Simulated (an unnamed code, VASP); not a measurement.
# SnS2: VASP beside the unnamed code, part 2 of 3

One calculation is typed for both programs; each brings its own data sets. How far apart do they land? Of the first pair: The structure shown is the end of the unnamed-code relaxation below.

VASP 6.6.1 and the unnamed code.

So far: Starting point; the unnamed code: relaxation, PBE with D3(BJ).

## Step 3: VASP: single point, PBE with D3(BJ), relaxed cell, pair 1

Level of this step: PBE with D3(BJ); plane waves and PAW (Sn_d, S) (VASP).

The same cell, functional and mesh now go to VASP, with its own data sets.

Lines of VASP's logs that name or quote its potential files are left out.

File INCAR:

```
SYSTEM = SnS2
PREC = Accurate
ENCUT = 400
EDIFF = 1E-06
NELM = 120
ISMEAR = 0
SIGMA = 0.01
LREAL = .FALSE.
ALGO = Normal
GGA = PE
IVDW = 12
NBANDS = 64
LORBIT = 11
LWAVE = .FALSE.
LCHARG = .FALSE.
ISIF = 2
LDIPOL = .TRUE.
IDIPOL = 3
DIPOL = 0.5 0.5 0.281
LVHAR = .TRUE.
LASPH = .TRUE.
GGA_COMPAT = .FALSE.
EFERMI = MIDGAP
NELMDL = -8
KPAR = 2
```

File POSCAR:

```
SnS2
1.0
    3.6682619207      0.0000000000      0.0000000000
   -1.8341309604      3.1768080111      0.0000000000
    0.0000000000      0.0000000000     65.0799430400
Sn S
4 8
Direct
    0.0000000000      0.0000000000      0.1475335960
    0.0000000000      0.0000000000      0.2368489021
    0.0000000000      0.0000000000      0.3261509760
    0.0000000000      0.0000000000      0.4154662821
    0.3333333333      0.6666666667      0.1702714755
    0.6666666667      0.3333333333      0.1247579118
    0.3333333333      0.6666666667      0.2595719121
    0.6666666667      0.3333333333      0.2141248693
    0.3333333333      0.6666666667      0.3488750089
    0.6666666667      0.3333333333      0.3034279661
    0.3333333333      0.6666666667      0.4382419663
    0.6666666667      0.3333333333      0.3927284026
```

File KPOINTS:

```
Automatic mesh
0
Gamma
9 9 1
0 0 0
```

PAW data sets: Sn_d and S (PBE family, release 64).

Started as:

```console
$ mpirun -np 2 vasp_std
```

Numbers of over 12 decimals in the logs are rounded to 6 here.

The program printed:

```text
[banner, memory and clock lines left out]
running    2 mpi-ranks, on    1 nodes
 distrk:  each k-point on    1 cores,    2 groups
 distr:  one band on    1 cores,    1 groups

 POSCAR found type information on POSCAR SnS
 POSCAR found :  2 types and      12 ions
 LDA part: xc-table for (Slater+PW92), standard interpolation
|                                                                             |
|           W    W    AA    RRRRR   N    N  II  N    N   GGGG   !!!           |
|           W    W   A  A   R    R  NN   N  II  NN   N  G    G  !!!           |
|           W    W  A    A  R    R  N N  N  II  N N  N  G       !!!           |
|           W WW W  AAAAAA  RRRRR   N  N N  II  N  N N  G  GGG   !            |
|           WW  WW  A    A  R   R   N   NN  II  N   NN  G    G                |
|           W    W  A    A  R    R  N    N  II  N    N   GGGG   !!!           |
|                                                                             |
|     One of the lattice vectors is very long (>50 A), but AMIN is rather     |
|     large. This can spoil convergence since charge sloshing might occur     |
|     along the long lattice vector. If problems with convergence are         |
|     observed, try to decrease AMIN to a smaller value (e.g. 0.01).          |
|     Note: This warning only applies if the self-consistency cycle is        |
|     used.                                                                   |
|                                                                             |

 POSCAR, INCAR and KPOINTS ok, starting setup
 FFT: planning ... GRIDC
 FFT: planning ... GRID_SOFT
 FFT: planning ... GRID
 WAVECAR not read
 entering main loop
       N       E                     dE             d eps       ncg     rms          rms(c)
DAV:   1     0.879825612414E+03    0.87983E+03   -0.40258E+04  1840   0.120E+03
DAV:   2     0.702109213317E+02   -0.80961E+03   -0.79212E+03  1904   0.306E+02
DAV:   3    -0.485105186957E+02   -0.11872E+03   -0.11765E+03  1840   0.144E+02
DAV:   4    -0.544520674789E+02   -0.59415E+01   -0.59086E+01  1896   0.362E+01
DAV:   5    -0.546772176742E+02   -0.22515E+00   -0.22494E+00  2192   0.655E+00
DAV:   6    -0.546838561719E+02   -0.66385E-02   -0.66372E-02  2248   0.104E+00
DAV:   7    -0.546840590848E+02   -0.20291E-03   -0.20290E-03  2272   0.164E-01
DAV:   8    -0.546840623457E+02   -0.32609E-05   -0.32606E-05  2264   0.227E-02    0.171E+01
DAV:   9    -0.527494553870E+02    0.19346E+01   -0.39949E+00  2072   0.132E+01    0.122E+01
DAV:  10    -0.527457345091E+02    0.37209E-02   -0.22218E+00  2008   0.575E+00    0.191E+00
DAV:  11    -0.526609063752E+02    0.84828E-01   -0.42917E-01  2016   0.389E+00    0.156E+00
DAV:  12    -0.526642787681E+02   -0.33724E-02   -0.30629E-02  1824   0.612E-01    0.385E-01
DAV:  13    -0.526640387023E+02    0.24007E-03   -0.39583E-03  2104   0.431E-01    0.333E-01
DAV:  14    -0.526643254039E+02   -0.28670E-03   -0.98254E-04  1752   0.122E-01    0.921E-02
DAV:  15    -0.526643579707E+02   -0.32567E-04   -0.84290E-05  2160   0.376E-02    0.420E-02
DAV:  16    -0.526644002679E+02   -0.42297E-04   -0.29410E-05  2008   0.293E-02    0.790E-03
DAV:  17    -0.526644225619E+02   -0.22294E-04   -0.59855E-06  1600   0.109E-02    0.135E-02
DAV:  18    -0.526644284134E+02   -0.58515E-05   -0.64208E-07  1056   0.341E-03    0.125E-02
DAV:  19    -0.526644438043E+02   -0.15391E-04   -0.44802E-07  1104   0.350E-03    0.894E-03
DAV:  20    -0.526644901393E+02   -0.46335E-04   -0.41536E-06  1368   0.482E-03    0.598E-03
DAV:  21    -0.526644902381E+02   -0.98864E-07   -0.19791E-07  1104   0.206E-03
   1 F= -.56295613E+02 E0= -.56295613E+02  d E =0.000000E+00
```

Parts of OUTCAR (step 3):

```text
ion  position               nearest neighbor table
   1  0.000  0.000  0.148-   5 2.58   5 2.58   5 2.58   6 2.59   6 2.59   6 2.59
   2  0.000  0.000  0.237-   7 2.58   7 2.58   7 2.58   8 2.58   8 2.58   8 2.58
   3  0.000  0.000  0.326-  10 2.58  10 2.58  10 2.58   9 2.58   9 2.58   9 2.58
   4  0.000  0.000  0.415-  12 2.58  12 2.58  12 2.58  11 2.59  11 2.59  11 2.59
   5  0.333  0.667  0.170-   1 2.58   1 2.58   1 2.58
   6  0.667  0.333  0.125-   1 2.59   1 2.59   1 2.59
   7  0.333  0.667  0.260-   2 2.58   2 2.58   2 2.58
   8  0.667  0.333  0.214-   2 2.58   2 2.58   2 2.58
   9  0.333  0.667  0.349-   3 2.58   3 2.58   3 2.58
  10  0.667  0.333  0.303-   3 2.58   3 2.58   3 2.58
  11  0.333  0.667  0.438-   4 2.59   4 2.59   4 2.59
  12  0.667  0.333  0.393-   4 2.58   4 2.58   4 2.58

  LATTYP: Found a hexagonal cell.
 ALAT       =     3.6682619207
 C/A-ratio  =    17.7413566552

 Subroutine GETGRP returns: Found 12 space group operations
 (whereof  6 operations were pure point group operations)

The static configuration has the point symmetry C_3v.
 The point group associated with its full space group is D_3d.

 Found     12 irreducible k-points:

   k-points           NKPTS =     12   k-points in BZ     NKDIM =     12   number of bands    NBANDS=     64

   dimension x,y,z NGX =    24 NGY =   24 NGZ =  432
   dimension x,y,z NGXF=    48 NGYF=   48 NGZF=  864

   ENCUT  =  400.0 eV  29.40 Ry    5.42 a.u.   5.98  5.98106.13*2*pi/ulx,y,z

   NELECT =     104.0000    total number of electrons

 k-points in reciprocal lattice and weights: Automatic mesh
   0.00000000  0.00000000  0.00000000       0.012
   0.11111111  0.00000000  0.00000000       0.074
   0.22222222  0.00000000  0.00000000       0.074
   0.33333333  0.00000000  0.00000000       0.074
   0.44444444  0.00000000  0.00000000       0.074
   0.11111111  0.11111111  0.00000000       0.074
   0.22222222  0.11111111  0.00000000       0.148
   0.33333333  0.11111111  0.00000000       0.148
   0.44444444  0.11111111  0.00000000       0.074
   0.22222222  0.22222222  0.00000000       0.074
   0.33333333  0.22222222  0.00000000       0.148
   0.33333333  0.33333333  0.00000000       0.025

 dipolmoment           0.000000      0.000000      0.000033 electrons x Angstroem

 average (electrostatic) potential at core
       1-109.0649       2-109.0702       3-109.0702       4-109.0648       5 -93.0240
       6 -92.9914       7 -93.0296       8 -93.0299       9 -93.0298      10 -93.0296
      11 -92.9913      12 -93.0239

 E-fermi :  -1.8693

 k-point     1 :       0.0000    0.0000    0.0000
  band No.  band energies     occupation
    ...
     48      -2.8126      2.00000
     49      -2.8126      2.00000
     50      -2.7884      2.00000
     51      -2.7884      2.00000
     52      -2.7137      2.00000
     53      -0.6152      0.00000
     54      -0.2901      0.00000
     55       0.0987      0.00000
     56       0.3945      0.00000
     57       1.0782      0.00000
    ...

 k-point     2 :       0.1111    0.0000    0.0000
  band No.  band energies     occupation
    ...
     48      -2.8547      2.00000
     49      -2.7854      2.00000
     50      -2.7204      2.00000
     51      -2.6849      2.00000
     52      -2.6248      2.00000
     53       0.0045      0.00000
     54       0.1284      0.00000
     55       0.2762      0.00000
     56       0.3900      0.00000
     57       1.6667      0.00000
    ...

 k-point     3 :       0.2222    0.0000    0.0000
  band No.  band energies     occupation
    ...
     48      -2.9295      2.00000
     49      -2.8369      2.00000
     50      -2.7430      2.00000
     51      -2.6837      2.00000
     52      -2.6783      2.00000
     53      -0.2553      0.00000
     54      -0.0875      0.00000
     55       0.1058      0.00000
     56       0.2497      0.00000
     57       2.0248      0.00000
    ...

 Edisp (eV)   -3.63112

  Total      -0.23248    -0.23248    -0.15558     0.00000     0.00000     0.00000
  in kB      -0.49112    -0.49112    -0.32867     0.00000     0.00000     0.00000
  external pressure =       -0.44 kB  Pullay stress =        0.00 kB

  energy-cutoff  :      400.00
  volume of cell :      758.40
      direct lattice vectors                 reciprocal lattice vectors
     3.668261921  0.000000000  0.000000000     0.272608669  0.157390688  0.000000000
    -1.834130960  3.176808011  0.000000000     0.000000000  0.314781377  0.000000000
     0.000000000  0.000000000 65.079943040     0.000000000  0.000000000  0.015365717

 POSITION                                       TOTAL-FORCE (eV/Angst)
 -----------------------------------------------------------------------------------
      0.00000      0.00000      9.60148        -0.000000      0.000000     -0.000388
      0.00000      0.00000     15.41411        -0.000000      0.000000     -0.000092
      0.00000      0.00000     21.22589         0.000000     -0.000000      0.000092
      0.00000      0.00000     27.03852        -0.000000     -0.000000      0.000388
     -0.00000      2.11787     11.08126        -0.000000      0.000000     -0.006043
      1.83413      1.05894      8.11924         0.000000      0.000000      0.005441
     -0.00000      2.11787     16.89293        -0.000000     -0.000000     -0.005885
      1.83413      1.05894     13.93523         0.000000      0.000000      0.006061
     -0.00000      2.11787     22.70477        -0.000000      0.000000     -0.006061
      1.83413      1.05894     19.74707        -0.000000      0.000000      0.005885
     -0.00000      2.11787     28.52076        -0.000000      0.000000     -0.005441
      1.83413      1.05894     25.55874         0.000000      0.000000      0.006043
 -----------------------------------------------------------------------------------
    total drift:                               -0.000000     -0.000000      0.000697

  FREE ENERGIE OF THE ION-ELECTRON SYSTEM (eV)
  ---------------------------------------------------
  free  energy   TOTEN  =       -56.2956129401 eV

  energy  without entropy=      -56.2956129401  energy(sigma->0) =      -56.29561294

 vacuum level on the upper side and lower side of the slab         4.051         4.050

 total charge
# of ion       s       p       d       tot
------------------------------------------
    1        1.021   1.028  10.138  12.186
    2        1.023   1.030  10.138  12.191
    3        1.023   1.030  10.138  12.191
    4        1.021   1.028  10.138  12.186
    5        1.367   2.331   0.000   3.698
    6        1.364   2.333   0.000   3.697
    7        1.367   2.331   0.000   3.698
    8        1.367   2.331   0.000   3.698
    9        1.367   2.331   0.000   3.698
   10        1.367   2.331   0.000   3.698
   11        1.364   2.333   0.000   3.697
   12        1.367   2.331   0.000   3.698
--------------------------------------------------
tot         15.016  22.768  40.552  78.336

[... 3 further parts left out ...]
```

The run ends at a pressure of -0.04 GPa, with forces up to 0.0061 eV/Å.

## Step 4: Side by side

Known differences besides the potentials themselves: fixed occupations in the unnamed code, narrow Gaussian smearing in VASP; the unnamed code cuts the interaction across the vacuum, VASP repeats the sheet with a dipole correction (LDIPOL); the cutoff is 420 eV in the unnamed code and 400 eV in VASP. Total energies have different zeros and are not compared.

The two programs side by side:

```csv
quantity,unnamed code,VASP,difference
gap on the k mesh (eV),1.401,1.409,-0.008
```

The largest component of a force difference here is 6 meV/Å. A gap on the mesh is an upper bound, since the band edges may lie between its points. Where the cell holds vacuum, a pressure given here is an average over it and none of the material.

## Step 5: unnamed code: relaxation, PBE with D3(BJ)

The two programs are compared at the cell with which this relaxation starts, whose forces are those of its first step.

The structure compared here is the start of the unnamed-code relaxation; VASP solves that cell, so the two are compared at the walk's first step.

File input.yaml:

```yaml
crystal:
  lattice:
    - [3.65, 0.0, 0.0]
    - [-1.825, 3.16099, 0.0]
    - [0.0, 0.0, 36.64]
  atoms:
    - { symbol: Sn, position: [0.0, 0.0, 0.258461] }
    - { symbol: S, position: [0.333333, 0.666667, 0.298581] }
    - { symbol: S, position: [0.666667, 0.333333, 0.218341] }
    - { symbol: Sn, position: [0.0, 0.0, 0.419487] }
    - { symbol: S, position: [0.333333, 0.666667, 0.459607] }
    - { symbol: S, position: [0.666667, 0.333333, 0.379367] }
    - { symbol: Sn, position: [0.0, 0.0, 0.580513] }
    - { symbol: S, position: [0.333333, 0.666667, 0.620633] }
    - { symbol: S, position: [0.666667, 0.333333, 0.540393] }
    - { symbol: Sn, position: [0.0, 0.0, 0.741539] }
    - { symbol: S, position: [0.333333, 0.666667, 0.781659] }
    - { symbol: S, position: [0.666667, 0.333333, 0.701419] }
  periodic: [true, true, false]
kpoints:
  mp_grid: { grid: [9, 9, 1] }
hamiltonian:
  xc: pbe
  dispersion: d3bj
  pseudopotentials: { kind: paw, paw: { folder: soft_1 } }
scf:
  occupations: { method: gaussian, width: 0.02 }
output:
  forces: true
  stress: true
  eigenvalues: true
relax:
  adjacent_minimum: "off"
  f_tol: 0.004
  max_steps: 80
  cell: { stress_2d_tol: 0.01 }
```

Started as:

```console
$ dft run input.yaml --threads 8 --pin off --max-ram 20480MiB --backend cpu --events-out ev --progress --plain --runs-dir out
```

The program printed:

```text
[...]
- { symbol: S, position: [0.333333, 0.666667, 0.259573] }
    - { symbol: S, position: [0.666667, 0.333333, 0.214125] }
    - { symbol: Sn, position: [0, 0, 0.326150] }
    - { symbol: S, position: [0.333333, 0.666667, 0.348875] }
    - { symbol: S, position: [0.666667, 0.333333, 0.303427] }
    - { symbol: Sn, position: [0, 0, 0.415465] }
    - { symbol: S, position: [0.333333, 0.666667, 0.438241] }
    - { symbol: S, position: [0.666667, 0.333333, 0.392727] }
[key lines of the parts left out:]
SCF converged after 9 iterations
Free energy (F): -31321.662298 eV
Fermi energy:    -5.921701 eV
P = ½ c Tr σ = 0.0046 N/m
```

It took 72 s on 8 threads of Arm Neoverse V1, shared host; peak memory 2.4 GiB.

## Step 6: VASP: single point, PBE with D3(BJ), start cell, pair 2

The same cell, functional, mesh and smearing now go to VASP, with its own data sets.

INCAR, as its differences from that of step 3:

```diff
@@ -6,3 +6,3 @@
 ISMEAR = 0
-SIGMA = 0.01
+SIGMA = 0.02
 LREAL = .FALSE.
```

File POSCAR:

```
SnS2
1.0
    3.6499980000      0.0000000000      0.0000000000
   -1.8249990000      3.1609910000      0.0000000000
    0.0000000000      0.0000000000     65.0799430000
Sn S
4 8
Direct
    0.0000000000      0.0000000000      0.1455135110
    0.0000000000      0.0000000000      0.2361711349
    0.0000000000      0.0000000000      0.3268287435
    0.0000000000      0.0000000000      0.4174863675
    0.3333334388      0.6666668776      0.1681010692
    0.6666667194      0.3333334388      0.1229259528
    0.3333334388      0.6666668776      0.2587586778
    0.6666667194      0.3333334388      0.2135835767
    0.3333334388      0.6666668776      0.3494163017
    0.6666667194      0.3333334388      0.3042412007
    0.3333334388      0.6666668776      0.4400739257
    0.6666667194      0.3333334388      0.3948988093
```

KPOINTS is that of step 3.

Started as:

```console
$ mpirun -np 2 vasp_std
```

The program printed:

```text
[banner, memory and clock lines left out]
running    2 mpi-ranks, on    1 nodes
[...]
LDA part: xc-table for (Slater+PW92), standard interpolation
 [... a notice as in an earlier step ...]

 POSCAR, INCAR and KPOINTS ok, starting setup
[...]
entering main loop
       N       E                     dE             d eps       ncg     rms          rms(c)
DAV:   1     0.878489584428E+03    0.87849E+03   -0.40221E+04  1848   0.121E+03
DAV:   2     0.699349797334E+02   -0.80855E+03   -0.78780E+03  1856   0.306E+02
DAV:   3    -0.483898033006E+02   -0.11832E+03   -0.11718E+03  1824   0.145E+02
DAV:   4    -0.544792380597E+02   -0.60894E+01   -0.60561E+01  1936   0.367E+01
[...]
DAV:  19    -0.526525422097E+02   -0.18507E-04   -0.60916E-07  1104   0.483E-03    0.864E-03
DAV:  20    -0.526525905015E+02   -0.48292E-04   -0.42079E-06  1376   0.505E-03    0.592E-03
DAV:  21    -0.526525907131E+02   -0.21162E-06   -0.22007E-07  1096   0.230E-03
   1 F= -.56275556E+02 E0= -.56275556E+02  d E =0.000000E+00
```

[end of part 2 of 3]

[Lines on the potential files, build, host, timing and source positions are cut from VASP's logs without a mark.]

[Logs are printed without paths, hosts, clocks, repeated set-up lines and the standing remarks that a program may print on its own settings, such as how far it seeks lower states.]

[Hosts, paths, dates, database ids (printed as entryN), source tags and the programs' standing remarks are cut or masked in the printed files.]

[VASP runs that did not converge can be left out without a line of their own.]
